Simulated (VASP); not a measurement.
Input:

```yaml
crystal:
  lattice:
    - [0.00000, 3.61417, 3.61417]
    - [3.61417, 0.00000, 3.61417]
    - [3.61417, 3.61417, 0.00000]
  atoms:
    - { symbol: K, position: [0.25000, 0.25000, 0.25000] }
    - { symbol: K, position: [0.75000, 0.75000, 0.75000] }
    - { symbol: S, position: [0.00000, 0.00000, 0.00000] }
```

Level of theory: SCAN meta-GGA, VASP's PBE PAW potentials (set 64) (plane waves; VASP 6.6.1). Numerical set-up: 520 eV cut-off, 5×5×5 Γ-centred mesh, Gaussian smearing of 0.050 eV, potentials K_sv S.

**Question.** Give the stress tensor in GPa (positive for a compressed cell).

**Answer.** 
```
1.57  0.00  0.00
0.00  1.57  0.00
0.00  0.00  1.57
```
The pressure is its mean diagonal, 1.57 GPa.

The compound is K2S in the antifluorite structure. This cell is one point of a volume scan, at 0.94 of the reference volume.
